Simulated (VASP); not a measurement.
# MgBe (P6mm) in VASP: settings compared, part 2 of 2

VASP 6.6.1. The steps go on from the part before.

### 3 Atomic charges, PBE0+D2

POSCAR reads:

```
MgBe
1.0
    2.3995486400      0.0000000000      0.0000000000
   -1.1997743200      2.0780700800      0.0000000000
    0.0000000000      0.0000000000      4.9009135800
Mg Be
1 1
Direct
    0.0000000000      0.0000000000      0.0433479700
    0.0000000000      0.0000000000      0.5905093500
```

INCAR.step1 reads:

```
PREC = Accurate ; ENCUT = 520
EDIFF = 1E-5 ; ISMEAR = 1
SIGMA = 0.1 ; LREAL = F
LASPH = T ; NELM = 60
ALGO = Normal ; ISIF = 2
LWAVE = T ; GGA = PE
```

INCAR.step2 reads:

```
PREC = Accurate ; ENCUT = 520
EDIFF = 1E-6 ; ISMEAR = 1
SIGMA = 0.1 ; LREAL = F
LASPH = T ; NELM = 60
ALGO = Normal ; ISIF = 2
LWAVE = F ; LCHARG = T
GGA = PE ; LHFCALC = T
AEXX = 0.25 ; PRECFOCK = Fast
IVDW = 1 ; LORBIT = 11
LELF = T ; LVHAR = T
ISTART = 1
```

KPOINTS reads:

```
Automatic mesh
0
Gamma
  7 7 3
```

Potentials or basis: VASP PAW PBE potentials, release 64 (Mg_pv, Be_sv).

Started as:

```sh
cat potpaw_PBE.64/Mg_pv/POTCAR potpaw_PBE.64/Be_sv/POTCAR > POTCAR
cp INCAR.step1 INCAR
mpirun -np 1 vasp_std > vasp.out
cp INCAR.step2 INCAR
mpirun -np 1 vasp_std > vasp.out
```

OUTCAR:

```text
PREC = Accurate
   ENCUT = 520
   EDIFF = 1E-6
   ISMEAR = 1
   LREAL = F
   LASPH = T
   NELM = 60
   ISIF = 2
   GGA = PE
   LHFCALC = T
   AEXX = 0.25
   PRECFOCK = Fast
   IVDW = 1
   LORBIT = 11
   ISTART = 1
  IVDW =   1

 ion  position               nearest neighbor table
   1  0.000  0.000  0.043-   2 2.22
   2  0.000  0.000  0.591-   1 2.22

  LATTYP: Found a hexagonal cell.
 ALAT       =     2.3995486400
 C/A-ratio  =     2.0424314383

  Lattice vectors:

 A1 = (   2.3995486400,   0.0000000000,   0.0000000000)
 A2 = (  -1.1997743200,   2.0780700800,   0.0000000000)
 A3 = (   0.0000000000,   0.0000000000,   4.9009135800)

Analysis of symmetry for initial positions (statically):
=====================================================================
 Subroutine PRICEL returns:
 Original cell was already a primitive cell.

 Routine SETGRP: Setting up the symmetry group for a
 hexagonal supercell.

 Subroutine GETGRP returns: Found 12 space group operations
 (whereof 12 operations were pure point group operations)
 out of a pool of 24 trial point group operations.

The static configuration has the point symmetry C_6v.

Analysis of symmetry for dynamics (positions and initial velocities):
=====================================================================
 Subroutine PRICEL returns:
 Original cell was already a primitive cell.

 Routine SETGRP: Setting up the symmetry group for a
 hexagonal supercell.

 Subroutine GETGRP returns: Found 12 space group operations
 (whereof 12 operations were pure point group operations)
 out of a pool of 24 trial point group operations.

The dynamic configuration has the point symmetry C_6v.

 Subroutine INISYM returns: Found 12 space group operations
 (whereof 12 operations are pure point group operations),
 and found     1 'primitive' translations

----------------------------------------------------------------------------------------

                                     Primitive cell

  volume of cell :      24.4381

  direct lattice vectors                    reciprocal lattice vectors
     2.399548640  0.000000000  0.000000000     0.416745043  0.240607862  0.000000000
    -1.199774320  2.078070080  0.000000000     0.000000000  0.481215725  0.000000000
     0.000000000  0.000000000  4.900913580     0.000000000  0.000000000  0.204043590

  length of vectors
     2.399548640  2.399548640  4.900913580     0.481215725  0.481215725  0.204043590

  position of ions in fractional coordinates (direct lattice)
     0.000000000  0.000000000  0.043347970
     0.000000000  0.000000000  0.590509350

  ion indices of the primitive-cell ions
   primitive index   ion index
                 1           1
                 2           2

----------------------------------------------------------------------------------------

 KPOINTS: Automatic mesh

[... 48 lines left out ...]
 SYSTEM =  unknown system
   PREC   = accura    normal or accurate (medium, high low for compatibility)
   ISTART =      1    job   : 0-new  1-cont  2-samecut
   ICHARG =      0    charge: 1-file 2-atom 10-const
   ISPIN  =      1    spin polarized calculation?
   LNONCOLLINEAR =      F non collinear calculations
   LSORBIT =      F    spin-orbit coupling
   LASPH  =      T    aspherical Exc in radial PAW
   ENCUT  =  520.0 eV  38.22 Ry    6.18 a.u.   4.46  4.46  9.11*2*pi/ulx,y,z
   NELM   =     60;   NELMIN=  2; NELMDL=  0     # of ELM steps
   EDIFF  = 0.1E-05   stopping-criterion for ELM
   LREAL  =      F    real-space projection
   EDIFFG = 0.1E-04   stopping-criterion for IOM
   NSW    =      0    number of steps for IOM
   IBRION =     -1    ionic relax: 0-MD 1-quasi-New 2-CG
   NFREE  =      0    steps in history (QN), initial steepest desc. (CG)
   ISIF   =      2    stress and relaxation
   ISYM   =      3    0-nonsym 1-usesym 2-fastsym
   POTIM  = 0.5000    time-step for ionic-motion
   TEBEG  =    0.0;   TEEND  =   0.0 temperature during run
   PSTRESS=    0.0 pullay stress
   NELECT =      12.0000    total number of electrons
   NUPDOWN=      -1.0000    fix difference up-down
   EMIN   =  10.00;   EMAX   =-10.00  energy-range for DOS
   EFERMI =   0.00;   METHOD = LEGACY
   ISMEAR =     1;   SIGMA  =   0.10  broadening in eV -4-tet -1-fermi 0-gaus
   EFERMI_NEDOS =   21; number of points for ismear=-14 and -15
   IALGO  =     38    algorithm
   IMIX   =      1    mixing-type and parameters
     AMIX     =   0.40;   BMIX     =  1.00
     AMIX_MAG =   1.60;   BMIX_MAG =  1.00
  volume/ion in A,a.u.               =      12.22        82.46
  Fermi-wavevector in a.u.,A,eV,Ry     =   1.291555  2.440685 22.696081  1.668115
  Thomas-Fermi vector in A             =   2.423318
   LORBIT       =     11    0 simple, 1 ext, 2 COOP (PROOUT), +10 PAW based schemes
   GGA     = PE    functional components
   LHFCALC =     T    Hartree Fock is set to
   PRECFOCK=fast      Normal, Fast or Accurate (Low or Medium for compatibility)
   ENCUT4O =  -1.0   cutoff for four orbital integrals eV
   NKREDX  =     1    reduce k-point grid by
   NKREDY  =     1    reduce k-point grid by
   NKREDZ  =     1    reduce k-point grid by
   AEXX    =    0.2500 exact exchange contribution
   HFSCREEN=    0.0000 screening length (either q_TF or 0.3 A-1)
   HFSCREENC=   0.0000 screening length for correlation (either q_TF or 0.3 A-1)
   ENCUTFOCK=  -1.0 apply spherical cutoff to Coloumb kernel
   IVDW    =     1    specifies the selected vdW correction
   LEPSILON=     F    determine dielectric tensor
   LRPA    =     F    only Hartree local field effects (RPA)
 non-spin polarized calculation
 Methfessel and Paxton  Order N= 1 SIGMA  =   0.10
  energy-cutoff  :      520.00
  volume of cell :       24.44
 maximum number of plane-waves:       673
 NGX is ok and might be reduce to    18
  NGX = 12; NGY = 12; NGZ = 24

 number of electron      11.9999989 magnetization

 Free energy of the ion-electron system (eV)
  ---------------------------------------------------
  ext. energy  EPLUGINS =         0.00000000
  ---------------------------------------------------
  free energy    TOTEN  =        -2.38918747 eV

  energy without entropy =       -2.38759118  energy(sigma->0) =       -2.38865538

 E-fermi :   5.0783     XC(G=0):  -8.1947

 val. band max:        4.4881456563   @ k =   0.0000   0.0000   0.3333
 cond. band min:       5.1090765163   @ k =   0.2857   0.1429   0.0000
 fundamental gap:      0.6209308600
 Fermi energy:         5.0782539178

 k-point     1 :       0.0000    0.0000    0.0000
  band No.  band energies     occupation
      1    -102.1039      2.00000
      2     -42.3892      2.00000
      3     -42.2793      2.00000
      4     -42.2793      2.00000
      5      -6.9726      2.00000
      6      -0.8935      2.00000
      7       0.1311      2.00000
      8      16.5766      0.00000
      9      19.1724      0.00000
     10      21.5587      0.00000
[... 183 lines left out ...]
 k-point    16 :       0.2857    0.2857    0.3333
  band No.  band energies     occupation
      1    -102.0935      2.00000
      2     -42.6250      2.00000
      3     -42.5096      2.00000
      4     -42.3105      2.00000
      5       1.8567      2.00000
      6       5.3116     -0.00471
      7       6.7231     -0.00000
      8       9.3860      0.00000
      9       9.4141      0.00000
     10      10.4043      0.00000

------------------------ aborting loop because EDIFF is reached ----------------------------------------

  DFT-D2 method for vdW energy calculation

  Number of pair interactions contributing to vdW energy:   64302

  Edisp (eV):   -0.32867

  FORCE on cell =-STRESS in cart. coord.  units (eV):
  Direction    XX          YY          ZZ          XY          YZ          ZX
  --------------------------------------------------------------------------------------
  -------------------------------------------------------------------------------------
  Total       6.17588     6.17588     2.12003     0.00000    -0.00000     0.00000
  in kB     404.89505   404.89505   138.99073     0.00000    -0.00000     0.00000
  external pressure =      316.26 kB  Pullay stress =        0.00 kB

 VOLUME and BASIS-vectors are now :
 -----------------------------------------------------------------------------
  energy-cutoff  :      520.00
  volume of cell :       24.44
      direct lattice vectors                 reciprocal lattice vectors
     2.399548640  0.000000000  0.000000000     0.416745043  0.240607862  0.000000000
    -1.199774320  2.078070080  0.000000000     0.000000000  0.481215725  0.000000000
     0.000000000  0.000000000  4.900913580     0.000000000  0.000000000  0.204043590

 POSITION                                       TOTAL-FORCE (eV/Angst)
 -----------------------------------------------------------------------------------
      0.00000      0.00000      0.21244        -0.000000     -0.000000      1.359642
      0.00000      0.00000      2.89404         0.000000      0.000000     -1.359642
 -----------------------------------------------------------------------------------
    total drift:                                0.000001      0.000001     -0.011335

  FREE ENERGIE OF THE ION-ELECTRON SYSTEM (eV)
  ---------------------------------------------------
  free  energy   TOTEN  =        -2.7178620023 eV

  energy  without entropy=       -2.7162657164  energy(sigma->0) =       -2.71732991

 total charge

# of ion       s       p       d       tot
------------------------------------------
    1        0.333   6.179   0.046   6.558
    2        2.333   0.451   0.000   2.784
--------------------------------------------------
tot          2.666   6.630   0.046   9.342
```

OUTCAR.step1:

```text
PREC = Accurate
   ENCUT = 520
   EDIFF = 1E-5
   ISMEAR = 1
   LREAL = F
   LASPH = T
[... 420 lines left out ...]
 -----------------------------------------------------------------------------------
      0.00000      0.00000      0.21244        -0.000000      0.000000      1.411955
      0.00000      0.00000      2.89404         0.000000     -0.000000     -1.411955
 -----------------------------------------------------------------------------------
    total drift:                                0.000001      0.000001     -0.005221

  FREE ENERGIE OF THE ION-ELECTRON SYSTEM (eV)
  ---------------------------------------------------
  free  energy   TOTEN  =        -2.3303246190 eV

  energy  without entropy=       -2.3320474372  energy(sigma->0) =       -2.33089889
```

OSZICAR.step1:

```text
N       E                     dE             d eps       ncg     rms          rms(c)
DAV:   1     0.699698451039E+02    0.69970E+02   -0.83067E+03   334   0.294E+03
DAV:   2    -0.338397662472E-02   -0.69973E+02   -0.69262E+02   336   0.438E+02
DAV:   3    -0.238346559237E+01   -0.23801E+01   -0.23760E+01   536   0.631E+01
DAV:   4    -0.246831531804E+01   -0.84850E-01   -0.84845E-01   424   0.731E+00
DAV:   5    -0.247209821017E+01   -0.37829E-02   -0.37826E-02   460   0.119E+00    0.142E+00
DAV:   6    -0.233642587215E+01    0.13567E+00   -0.67281E-01   352   0.332E+00    0.707E-01
DAV:   7    -0.233172053649E+01    0.47053E-02   -0.20747E-02   374   0.155E+00    0.390E-01
DAV:   8    -0.233038341971E+01    0.13371E-02   -0.44068E-03   362   0.113E+00    0.739E-02
DAV:   9    -0.233032793255E+01    0.55487E-04   -0.56236E-04   372   0.251E-01    0.171E-02
DAV:  10    -0.233032461901E+01    0.33135E-05   -0.59048E-05   362   0.724E-02
   1 F= -.23303246E+01 E0= -.23308989E+01  d E =0.172282E-02
```

It took 3.1 min on 1 thread of Intel Xeon Platinum 8259CL at 2.50GHz (Skylake/Cascade Lake), shared host; peak memory 0.13 GiB.

Results:

```
Free energy                                           : -2.7179 eV
Pressure                                              : 31.6 GPa
Largest force                                         : 1.360 eV/Å
Band gap on the k mesh                                : none (metal or under the smearing width)
Valence electrons inside the program's atomic spheres : Mg 6.56; Be 2.78
Dispersion energy per atom                            : -0.164 eV
```

Forces in eV/Å, atoms in the order of the input:
```
Mg   0.000  0.000  1.360
Be   0.000  0.000 -1.360
```

Stress tensor (GPa, compression positive):
```
40.49  0.00  0.00
 0.00 40.49  0.00
 0.00  0.00 13.90
```

Levels at points of the mesh, in eV from the Fermi level:
```tsv
k point	band 4	band 5	band 6	band 7	band 8	band 9
(0.00, 0.00, 0.00)	-47.36	-12.05	-5.97	-4.95	11.50	14.09
```

Caveat: the k mesh is coarse (spacing up to 0.43 Å⁻¹), so the values aren't converged, least of all with exact exchange; atom-pairwise D2, TS and ULG terms overbind metals; the pressure on the cell as given is tens of GPa; the PAW data sets were made with another functional, which shifts forces and pressure a little; pairwise dispersion overbinds metals, which lowers pressure and volume.

### 4 The reference run

An earlier run on the cell as given: functional PBE; potentials or basis VASP PAW PBE potentials, release 64 (Mg, Be); cutoff 520 eV; k mesh 13 × 13 × 6; occupations fermi-dirac, width 0.05 eV; no spin polarisation.

- Pressure: 33.7 GPa
- Largest force: 1.735 eV/Å
- Band gap on the k mesh: none (metal or under the smearing width)

### 5 The runs side by side

| task | level | potentials or basis | k mesh | smearing | grid for exact exchange (PRECFOCK) | exchange at q = 0 | other keys | mesh quality | gap on the mesh (eV) | pressure (GPa) | largest force (eV/Å) |
| --- | --- | --- | --- | --- | --- | --- | --- | --- | --- | --- | --- |
| single point | PBEsol0 | VASP PAW PBE potentials, release 64 (Mg, Be) | 7 × 7 × 3 | methfessel-paxton 0.2 eV | Fast | truncated | ISYM = 3; ALGO = Normal | coarse | none | 32.2 | 1.39 |
| atomic charges | PBE0+D2 | VASP PAW PBE potentials, release 64 (Mg_pv, Be_sv) | 7 × 7 × 3 | methfessel-paxton 0.1 eV | Fast | default | - | coarse | none | 31.6 | 1.36 |
| single point | PBE | VASP PAW PBE potentials, release 64 (Mg, Be) | 13 × 13 × 6 | fermi-dirac 0.05 eV | - | - | - | not flagged | none | 33.7 | 1.73 |

Alike in all rows: no spin polarisation; cell as given; cutoff (eV) 520.

Caveats: some runs use coarse meshes; the pressure on the cell as given is tens of GPa; the PAW data sets were made with another functional, which shifts forces and pressure a little (some runs); atom-pairwise D2, TS and ULG terms overbind metals (some runs); pairwise dispersion overbinds metals, which lowers pressure and volume (some runs); forces of over 1 eV/Å show positions far from the minimum, so gaps and moduli don't describe the material at rest (some runs).

Total energies depend on the potentials used, so only differences within one code and one set of settings carry meaning.
